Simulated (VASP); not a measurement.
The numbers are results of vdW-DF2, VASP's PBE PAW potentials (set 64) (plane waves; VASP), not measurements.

VASP input:

### INCAR
```
AGGAC  =  0.0
ALGO  =  Normal
EDIFF  =  1E-7
ENCUT  =  520
GGA  =  ML
ISIF  =  2
ISMEAR  =  -5
LASPH  =  .True.
LCHARG  =  .True.
LMAXMIX  =  6
LORBIT  =  11
LREAL  =  .False.
LUSE_VDW  =  .True.
LWAVE  =  .False.
NEDOS  =  601
NELM  =  100
PREC  =  Accurate
SYSTEM  =  EuS
ZAB_VDW  =  -1.8867
```

KPOINTS:
```
Regular mesh
0
Gamma
 9 9 9
0 0 0
```

### POSCAR
```
EuS
4.2417050
  0.0000000000   0.7071068467   0.7071068467
  0.7071068467   0.0000000000   0.7071068467
  0.7071068467   0.7071068467   0.0000000000
Eu S
1 1
Direct
  0.0000000000   0.0000000000   0.0000000000
  0.5000000000   0.5000000000   0.5000000000
```

POTCAR, in this order: Eu_2 S (PBE.64 set). Program: vasp_std.

The resulting files:

**OSZICAR**
```
       N       E                     dE             d eps       ncg     rms          rms(c)
DAV:   1     0.745698792326E+02    0.74570E+02   -0.59586E+03   810   0.112E+03
DAV:   2    -0.387803985174E+00   -0.74958E+02   -0.70814E+02  1147   0.285E+02
DAV:   3    -0.691116624543E+01   -0.65234E+01   -0.64463E+01  1301   0.668E+01
DAV:   4    -0.701220596256E+01   -0.10104E+00   -0.10083E+00  1252   0.733E+00
DAV:   5    -0.701398853554E+01   -0.17826E-02   -0.17815E-02  1271   0.867E-01    0.109E+01
DAV:   6    -0.642829317880E+01    0.58570E+00   -0.19463E+00  1236   0.760E+00    0.846E+00
DAV:   7    -0.643398296182E+01   -0.56898E-02   -0.22716E-01  1305   0.313E+00    0.457E+00
DAV:   8    -0.643798877622E+01   -0.40058E-02   -0.25794E-02   962   0.165E+00    0.455E-01
DAV:   9    -0.643808708003E+01   -0.98304E-04   -0.14776E-03  1174   0.442E-01    0.141E-01
DAV:  10    -0.643831132937E+01   -0.22425E-03   -0.95821E-04   946   0.261E-01    0.764E-02
DAV:  11    -0.643828256922E+01    0.28760E-04   -0.22010E-04  1251   0.125E-01    0.936E-03
DAV:  12    -0.643828637161E+01   -0.38024E-05   -0.72675E-06   966   0.300E-02    0.153E-02
DAV:  13    -0.643828778047E+01   -0.14089E-05   -0.48995E-06   929   0.265E-02    0.275E-03
DAV:  14    -0.643828773339E+01    0.47084E-07   -0.27029E-07  1015   0.369E-03
   1 F= -.64382877E+01 E0= -.64382877E+01  d E =0.000000E+00
```

File OUTCAR:
```
------------------------ aborting loop because EDIFF is reached ----------------------------------------
  FORCE on cell =-STRESS in cart. coord.  units (eV):
  Direction    XX          YY          ZZ          XY          YZ          ZX
  --------------------------------------------------------------------------------------
  Total        0.0018209      0.0018209      0.0018209      0.0000000      0.0000000      0.0000000
  in kB        0.0540612      0.0540612      0.0540612      0.0000000      0.0000000      0.0000000
  external PRESSURE =       0.0540612 kB  Pullay stress =       0.0000000 kB
  volume of cell :       53.96
      direct lattice vectors                 reciprocal lattice vectors
     0.000000000  2.999338647  2.999338647    -0.166703417  0.166703417  0.166703417
     2.999338647  0.000000000  2.999338647     0.166703417 -0.166703417  0.166703417
     2.999338647  2.999338647  0.000000000     0.166703417  0.166703417 -0.166703417
  FREE ENERGIE OF THE ION-ELECTRON SYSTEM (eV)
  ---------------------------------------------------
  free  energy   TOTEN  =        -6.4382877334 eV

  energy  without entropy=       -6.4382877334  energy(sigma->0) =       -6.43828773

 total charge

# of ion       s       p       d       tot
------------------------------------------
    1        0.239   6.539   0.604   7.382
    2        1.333   2.494   0.000   3.827
--------------------------------------------------
tot          1.572   9.033   0.604  11.209
```
(Selected blocks of OUTCAR.)

The 4f electrons are frozen in the core of the lanthanide potential, so 4f levels, which can set the real gap, and their magnetism are missing.

The compound is EuS in the rock salt structure. It was relaxed first.
